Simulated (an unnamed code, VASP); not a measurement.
# BP in two plane-wave programs

Wanted: the spread between two codes on one cell, functional and k mesh. The cell is generated by rule, not measured, and may not be a known phase. The structure shown is the end of the unnamed-code relaxation below.

Main program and level: unnamed code; plane waves, with VASP 6.6.1 beside it; LDA.

### 1. Starting point

It takes space group I-4m2 (No. 119, tetragonal). The conventional cell has a = 3.217 Å, b = 3.217 Å, c = 4.463 Å, α = 90.00°, β = 90.00°, γ = 90.00°. B has 4 P at 1.96 Å nearest. P has 4 B at 1.96 Å nearest. Farther neighbours are not listed.

### 2. The unnamed code: relaxation, LDA

The unnamed code runs on its default PAW (the set named soft_2) files.

This run makes the geometry at which the two programs are then compared.

input.yaml

```yaml
crystal:
  lattice:
    - [3.217, 0.0, 0.0]
    - [0.0, 3.217, 0.0]
    - [0.0, 0.0, 4.5503324789]
  atoms:
    - { symbol: B, position: [0.0, 0.0, 0.0] }
    - { symbol: P, position: [0.5, 0.0, 0.25] }
    - { symbol: B, position: [0.5, 0.5, 0.5] }
    - { symbol: P, position: [0.0, 0.5, 0.75] }
kpoints:
  mp_grid: { grid: [8, 8, 6] }
scf:
  occupations: { method: fixed }
  max_iter: 120
hamiltonian:
  xc: lda
output: {}
relax:
  f_tol: 0.01
  max_steps: 40
  cell: { fix: [a, b, angles] }
```

The run is started by

```
$ dft run input.yaml --threads 4 --pin off --max-ram 16384MiB --backend cpu --events-out ev --progress --plain --runs-dir out
```

Numbers of over 12 decimals in the logs are rounded to 6 here.

Log:

```text
Engine: dft, aarch64-unknown-linux-gnu
Pseudopotentials: kind: paw
Pseudopotential: B, paw, valence charge 3, recommended cutoff 420 eV (normal), B.paw
Pseudopotential: P, paw, valence charge 5, recommended cutoff 420 eV (normal), P.paw
Functional definition: SPW92
  exchange = slater_x
  correlation = pw_c
Crystal: 4 atoms, lattice volume = 47.092 Å³
Basis set: ecut = 420 eV, 919 PW (Γ)
Bands: 12, of which v1, the nominal top of the filled ones, is band 8 counted from 1 (7 counted from 0)
Symmetry: 16 space group operations
Space group: I-4m2 (ITA 119), of the structure as read, at distance tolerance 3.6e-5 Å
k-points: 60 of 384 (time reversal used)
Non-local potential: B, projectors of the file, l = 0: 2, l = 1: 2, l = 2: 1
Non-local potential: P, projectors of the file, l = 0: 2, l = 1: 2, l = 2: 2
PAW form: soft (Blöchl's): semilocal exchange-correlation on the pseudo side does not see the compensation charge
PAW frozen core: B, regenerated for the run's functional, and the local potential with it (the file was generated under x = pbe(κ = 0.804, μ = 0.219515), c = pbe(β = 0.066725))
PAW frozen core: P, regenerated for the run's functional, and the local potential with it (the file was generated under x = pbe(κ = 0.804, μ = 0.219515), c = pbe(β = 0.066725))
PAW one-centre angular grid: B, 110 points (default); XC on 64 Gauss nodes
PAW one-centre angular grid: P, 110 points (default); XC on 64 Gauss nodes
Initial density: superposition of atomic densities (neutral atoms: chi_scale 0, normalization atom), corrected by the library's trained network
Initial wavefunctions: pseudopotential atomic-orbital guess
Functional: x = slater, c = lda
SCF iter   1: F=—  HF=-1753.238930 eV  |F-HF|=—  |Δ(HF+E_count)|=         —  Δρ=5.11e-3  dr2=9.67e-3  ethr=1.77e-3  ⟨swp⟩=5.0  Hψ=4219  notcnv=0  defer=114
preconditioner: auto → none  [insulator: Δε(μ)=1.186 eV  Ē_g=10.680 eV  n_scr=6 (ndim 8)  ℏωp=21.6 eV  f_vac=0.000  ε∞_Penn≈5.1]
SCF iter   2: F=—  HF=-1753.237174 eV  |F-HF|=—  |Δ(HF+E_count)|=   1.76e-3  Δρ=2.21e-3  dr2=1.33e-3  ethr=6.05e-5  ⟨swp⟩=3.1  Hψ=1760  notcnv=0  defer=120
SCF iter   3: F=—  HF=-1753.236891 eV  |F-HF|=—  |Δ(HF+E_count)|=   2.82e-4  Δρ=9.60e-4  dr2=2.18e-4  ethr=8.31e-6  ⟨swp⟩=2.8  Hψ=1257  notcnv=0  defer=120
SCF iter   4: F=—  HF=-1753.236854 eV  |F-HF|=—  |Δ(HF+E_count)|=   3.70e-5  Δρ=6.55e-5  dr2=2.37e-6  ethr=1.36e-6  ⟨swp⟩=1.0  Hψ=722  notcnv=0  defer=105
SCF iter   5: F=—  HF=-1753.236855 eV  |F-HF|=—  |Δ(HF+E_count)|=   5.75e-7  Δρ=1.88e-5  dr2=1.17e-7  ethr=1.48e-8  ⟨swp⟩=2.0  Hψ=1199  notcnv=0  defer=100
SCF iter   6: F=-1753.236855 eV  HF=-1753.236855 eV  |F-HF|=7.13e-9  |Δ(HF+E_count)|=   3.29e-8  Δρ=4.31e-6  dr2=9.84e-9  ethr=6.25e-10  ⟨swp⟩=4.0  Hψ=2358  notcnv=0
SCF 1 converged in 6 iterations: F = -1753.236855 eV  dr2 = 9.84e-9
  greatest PAW one-centre occupation: 0.770 electrons in one spin orbital (limit 2), on the P atom at site 3 (counted from 0), in its partial waves of l = 0
relax step   1: F+E_penalty+E_count = -1753.23685461 eV  Δ(F+E_penalty+E_count) = +0.000e0 eV  max|allowed force component| = 1.180e-16 eV/Å  Δτ_max = 0.0000 Å  P = -6.417 GPa  Ω = 47.092 Å³  fix = [a, b, alpha, beta, gamma]  reactions: a -6.385, b -6.385 GPa  (6 SCF iters, dr2 threshold 1.00e-7 eV, accepted)
[...]
relax step   2: F+E_penalty+E_count = -1753.25576902 eV  Δ(F+E_penalty+E_count) = -1.891e-2 eV  max|allowed force component| = 2.220e-16 eV/Å  Δτ_max = 0.0000 Å  P = -3.771 GPa  Ω = 46.304 Å³  energy of the carried Pulay correction = +8.010e-4 eV  fix = [a, b, alpha, beta, gamma]  reactions: a -5.228, b -5.228 GPa  (5 SCF iters, dr2 threshold 4.00e-7 eV, accepted)
[...]
relax step   3: F+E_penalty+E_count = -1753.25620805 eV  Δ(F+E_penalty+E_count) = -4.390e-4 eV  max|allowed force component| = 1.978e-16 eV/Å  Δτ_max = 0.0000 Å  P = -3.350 GPa  Ω = 46.184 Å³  energy of the carried Pulay correction = +9.243e-4 eV  fix = [a, b, alpha, beta, gamma]  reactions: a -5.033, b -5.033 GPa  (4 SCF iters, dr2 threshold 4.00e-7 eV, accepted)
[...]
relax step   4: F+E_penalty+E_count = -1753.25537953 eV  Δ(F+E_penalty+E_count) = +8.285e-4 eV  max|allowed force component| = 2.082e-16 eV/Å  Δτ_max = 0.0000 Å  P = -3.372 GPa  Ω = 46.184 Å³  fix = [a, b, alpha, beta, gamma]  reactions: a -5.044, b -5.044 GPa  stress off target by 2.68e-2 GPa on what of the cell is left free  SCF on the basis re-selected at this cell (its energy is not comparable with the rows above)  (4 SCF iters)
basis re-selected at this cell: Δ(F+E_penalty+E_count) = +8.285e-4 eV, ΔP = -0.022 GPa vs the last step (what re-selecting the basis moved, of the pressure what is left beyond the Pulay correction that the steps carried, after the strain that the cell walked since its last selection, with what the two solves' SCF thresholds leave and, on support functions, any second-order correction that the steps lacked; it is no measure of the basis error at this ecutwfc). The dense FFT grid was sized anew with the basis: this SCF ran on 24×24×30 points, the steps before it on 24×24×32, so part of this shift can come from that change (see relax.cell in the input reference). [rest of the remark cut]
SCF converged after 4 iterations
Free energy (F): -1753.255380 eV
Harris-Foulkes:  -1753.255380 eV  (|F-HF|=1.52e-11)
Internal energy: -1753.255380 eV  (E = F + TS)
E sigma→0 (E₀):  -1753.255380 eV
Fermi energy:    9.338505 eV
--- Per-component energies (eV) ---
  E_band       = 43.335507
  E_kinetic    = 245.233420
  E_local      = -138.516485  (includes V_loc(G=0)·N_el)
  E_nonlocal   = 93.936211
  E_hartree    = 33.625443
  E_xc         = -189.215441
  E_vxc        = -201.622286  (∫ρ·V_xc dr)
  E_paw        = -1225.406193  (= ΣΔE_a)
  E_vpaw       = -22.946191  (= ΣTr[D̂ρ^β])
  E_aug_tail   = -0.000000  (compensation charges beyond the density's cutoff)
  E_ewald      = -573.238705
  E_core_change = 0.326372  (= ΣΔE_core)
  E_smearing   = -0.000000  (= −TS)
  E_closure    = 0.000000  (closes the sum)
  Σ components = -1753.255380   (vs F -1753.255380, Δ=0.00e0)
--- Forces (eV/Å), atoms counted from 1 ---
  atom   1  B      0.00000000    -0.00000000    -0.00000000
  atom   2  P     -0.00000000     0.00000000     0.00000000
  atom   3  B      0.00000000    -0.00000000    -0.00000000
  atom   4  P     -0.00000000     0.00000000     0.00000000
  max |Σ_I F_I| component: 5.27e-16 eV/Å
--- Stress (GPa, compression-positive) ---
       -5.043888       0.000000       0.000000
        0.000000      -5.043888       0.000000
        0.000000      -0.000000      -0.026785
  P = ⅓ Tr σ = -3.3715 GPa (-33.715 kbar)
--- Relaxed structure (3 steps of the walk, 3 accepted, 1 SCFs on fresh bases) ---
  F+E_penalty+E_count = -1753.25537953 eV   max|allowed force component| = 2.082e-16 eV/Å   (the final SCF, on the basis selected at the relaxed cell)
  cell:  # Å, volume = 46.1841 Å³
    - [3.217, 0.0, 0.0]
    - [0.0, 3.217, 0.0]
    - [0.0, 0.0, 4.462624]
  atoms:
    - { symbol: B, position: [0, 0, 0] }
    - { symbol: P, position: [0.5, 0, 0.250000] }
    - { symbol: B, position: [0.5, 0.5, 0.500000] }
    - { symbol: P, position: [0, 0.5, 0.750000] }
```

Elapsed: 2.3 s, on 4 threads of Arm Neoverse V2, shared host; peak memory 0.34 GiB.

Reading the cycles: dr2 is the Hartree energy of the density residual (eV), the measure of convergence; HF is the Harris–Foulkes estimate of the energy, which meets the free energy F at convergence.

### 3. VASP: single point, LDA

The same cell, functional (in two slightly different forms) and mesh now go to VASP, with its own data sets.

Lines of VASP's logs that name or quote its potential files are left out.

INCAR

```
SYSTEM = BP
PREC = Accurate
ENCUT = 500
EDIFF = 1E-06
NELM = 120
ISMEAR = 0
SIGMA = 0.01
LREAL = .FALSE.
ALGO = Normal
GGA = CA
NBANDS = 14
LORBIT = 11
LWAVE = .FALSE.
LCHARG = .FALSE.
ISIF = 2
LASPH = .TRUE.
GGA_COMPAT = .FALSE.
EFERMI = MIDGAP
```

POSCAR

```
BP
1.0
    3.2170000000      0.0000000000      0.0000000000
    0.0000000000      3.2170000000      0.0000000000
    0.0000000000      0.0000000000      4.4626240470
B P
2 2
Direct
    0.0000000000      0.0000000000      0.0000000000
    0.5000000000      0.5000000000      0.5000000000
    0.5000000000      0.0000000000      0.2500000000
    0.0000000000      0.5000000000      0.7500000000
```

KPOINTS

```
Automatic mesh
0
Gamma
8 8 6
0 0 0
```

PAW data sets: B and P (LDA family, release 64).

The run is started by

```
$ mpirun -np 1 vasp_std
```

Log:

```text
[banner, memory and clock lines left out]
running    1 mpi-ranks, on    1 nodes
 distrk:  each k-point on    1 cores,    1 groups
 distr:  one band on    1 cores,    1 groups

 POSCAR found type information on POSCAR B P
 POSCAR found :  2 types and       4 ions
 LDA part: xc-table for (Slater(with rela. corr.)+CA(PZ))
 , standard interpolation
 POSCAR, INCAR and KPOINTS ok, starting setup
 FFT: planning ... GRIDC
 FFT: planning ... GRID_SOFT
 FFT: planning ... GRID
 WAVECAR not read
 entering main loop
       N       E                     dE             d eps       ncg     rms          rms(c)
DAV:   1     0.302601137122E+02    0.30260E+02   -0.69456E+03  1680   0.990E+02
DAV:   2    -0.280011660555E+02   -0.58261E+02   -0.52967E+02  2360   0.162E+02
DAV:   3    -0.304587873173E+02   -0.24576E+01   -0.24352E+01  2232   0.320E+01
DAV:   4    -0.304811826776E+02   -0.22395E-01   -0.22389E-01  1992   0.362E+00
DAV:   5    -0.304814934095E+02   -0.31073E-03   -0.31072E-03  2220   0.402E-01    0.106E+01
DAV:   6    -0.290316931159E+02    0.14498E+01   -0.19645E+00  2052   0.866E+00    0.572E+00
DAV:   7    -0.288017595361E+02    0.22993E+00   -0.47139E-01  2198   0.414E+00    0.166E+00
DAV:   8    -0.287781372695E+02    0.23622E-01   -0.49961E-02  2046   0.147E+00    0.306E-01
DAV:   9    -0.287780479621E+02    0.89307E-04   -0.24330E-03  2184   0.349E-01    0.135E-01
DAV:  10    -0.287780577891E+02   -0.98270E-05   -0.15659E-04  1992   0.827E-02    0.364E-02
DAV:  11    -0.287780651003E+02   -0.73112E-05   -0.23989E-05  2130   0.297E-02    0.438E-02
DAV:  12    -0.287780636603E+02    0.14400E-05   -0.57572E-06  1998   0.138E-02    0.878E-03
DAV:  13    -0.287780636669E+02   -0.66423E-08   -0.39458E-07  1212   0.414E-03
   1 F= -.28778064E+02 E0= -.28778064E+02  d E =0.000000E+00
```

Hardware: 1 MPI rank of AMD EPYC 7B13 (Zen 3), shared host.

Parts of OUTCAR (step 3):

```text
ion  position               nearest neighbor table
   1  0.000  0.000  0.000-   3 1.96   4 1.96   4 1.96   3 1.96
   2  0.500  0.500  0.500-   3 1.96   4 1.96   3 1.96   4 1.96
   3  0.500  0.000  0.250-   1 1.96   2 1.96   2 1.96   1 1.96
   4  0.000  0.500  0.750-   1 1.96   2 1.96   1 1.96   2 1.96

  LATTYP: Found a simple tetragonal cell.
 ALAT       =     3.2170000000
 C/A-ratio  =     1.3872005120

 Subroutine GETGRP returns: Found  8 space group operations
 (whereof  8 operations were pure point group operations)

The static configuration has the point symmetry D_2d.

 Found     60 irreducible k-points:

   k-points           NKPTS =     60   k-points in BZ     NKDIM =     60   number of bands    NBANDS=     14

   dimension x,y,z NGX =    24 NGY =   24 NGZ =   36
   dimension x,y,z NGXF=    48 NGYF=   48 NGZF=   72

   ENCUT  =  500.0 eV  36.75 Ry    6.06 a.u.   5.87  5.87  8.14*2*pi/ulx,y,z

   NELECT =      16.0000    total number of electrons

 k-points in reciprocal lattice and weights: Automatic mesh
   0.00000000  0.00000000  0.00000000       0.003
   0.12500000  0.00000000  0.00000000       0.010
   0.25000000  0.00000000  0.00000000       0.010
   0.37500000  0.00000000  0.00000000       0.010
   0.50000000  0.00000000  0.00000000       0.005
   0.12500000  0.12500000  0.00000000       0.010
   0.25000000  0.12500000  0.00000000       0.021
   0.37500000  0.12500000  0.00000000       0.021
   0.50000000  0.12500000  0.00000000       0.010
[...]
0.50000000  0.37500000  0.50000000       0.010
   0.50000000  0.50000000  0.50000000       0.003

 average (electrostatic) potential at core
       1 -29.8372       2 -29.8372       3 -82.1330       4 -82.1330

 E-fermi :   8.1100

 k-point     1 :       0.0000    0.0000    0.0000
  band No.  band energies     occupation
    ...
      4       3.2662      2.00000
      5       3.2662      2.00000
      6       7.4852      2.00000
      7       7.4852      2.00000
      8       7.6701      2.00000
      9       8.6837      0.00000
     10       8.9083      0.00000
     11      10.8733      0.00000
     12      10.9814      0.00000
     13      10.9814      0.00000
    ...

 k-point     2 :       0.1250    0.0000    0.0000
  band No.  band energies     occupation
    ...
      4       2.3399      2.00000
      5       3.4228      2.00000
      6       6.4025      2.00000
      7       6.8783      2.00000
      8       7.3793      2.00000
      9       8.9499      0.00000
     10      10.2773      0.00000
     11      11.1661      0.00000
     12      11.3889      0.00000
     13      11.6407      0.00000
    ...

 k-point     3 :       0.2500    0.0000    0.0000
  band No.  band energies     occupation
    ...
      4       1.2425      2.00000
      5       3.8795      2.00000
      6       4.5254      2.00000
      7       5.3223      2.00000
      8       7.0118      2.00000
      9       9.4557      0.00000
     10      11.7218      0.00000
     11      11.9761      0.00000
     12      12.6992      0.00000
     13      13.2577      0.00000
    ...

  Total       -1.4816045     -1.4816045     -0.0338265      0.0000000     -0.0000000      0.0000000
  in kB      -51.3984994    -51.3984994     -1.1734787      0.0000000     -0.0000000      0.0000000
  external PRESSURE =     -34.6568258 kB  Pullay stress =       0.0000000 kB

  energy-cutoff  :      500.00
  volume of cell :       46.18
      direct lattice vectors                 reciprocal lattice vectors
     3.217000000  0.000000000  0.000000000     0.310848617  0.000000000  0.000000000
     0.000000000  3.217000000  0.000000000     0.000000000  0.310848617  0.000000000
     0.000000000  0.000000000  4.462624047     0.000000000  0.000000000  0.224083407

 POSITION                                       TOTAL-FORCE (eV/Angst)
 -----------------------------------------------------------------------------------
      0.00000      0.00000      0.00000         0.000000      0.000000      0.000000
      1.60850      1.60850      2.23131        -0.000000      0.000000     -0.000000
      1.60850      0.00000      1.11566        -0.000000     -0.000000      0.000000
      0.00000      1.60850      3.34697         0.000000     -0.000000      0.000000
 -----------------------------------------------------------------------------------
    total drift:                                0.000000      0.000000      0.000000

  FREE ENERGIE OF THE ION-ELECTRON SYSTEM (eV)
  ---------------------------------------------------
  free  energy   TOTEN  =       -28.7780636669 eV

  energy  without entropy=      -28.7780636669  energy(sigma->0) =      -28.77806367

 total charge
# of ion       s       p       d       tot
------------------------------------------
    1        0.663   1.295   0.000   1.958
    2        0.663   1.295   0.000   1.958
    3        0.994   1.589   0.000   2.583
    4        0.994   1.589   0.000   2.583
--------------------------------------------------
tot          3.314   5.768   0.000   9.082

[... 3 further parts left out ...]
```

The run ends at a pressure of -3.47 GPa.

### 4. Side by side

Known differences besides the potentials themselves: the two LDA forms differ slightly; fixed occupations in the unnamed code, narrow Gaussian smearing in VASP; the cutoff is 420 eV in the unnamed code and 500 eV in VASP; VASP's log shows a relativistic correction to its local exchange, the unnamed code's none; the unnamed code's pressure holds a Pulay correction, VASP's none. Total energies have different zeros and are not compared.

Both answers:

| quantity | unnamed code | VASP | difference |
| --- | --- | --- | --- |
| pressure (GPa) | -3.37 | -3.47 | +0.09 |
| gap on the k mesh (eV) | 0.880 | 0.880 | +0.001 |

A gap on the mesh is an upper bound, since the band edges may lie between its points.

### 5. Outcome

```
difference in gap on the k mesh (single point, LDA) : 5.4e-4 eV
```

In words: The difference in gap on the k mesh is 5.4e-4 eV (single point, LDA), within the 0.08 eV picked in this series as the mark of a large difference. Such differences can come from data sets, numerical settings and the points named under the comparisons, not from the functional's error against experiment.

[Lines on the potential files, build, host, timing and source positions are cut from VASP's logs without a mark.]

[Logs are printed without paths, hosts, clocks, repeated set-up lines and the standing remarks that a program may print on its own settings, such as how far it seeks lower states.]

[Hosts, paths, dates, database ids (printed as entryN), source tags and the programs' standing remarks are cut or masked in the printed files.]

[VASP runs that did not converge can be left out without a line of their own.]
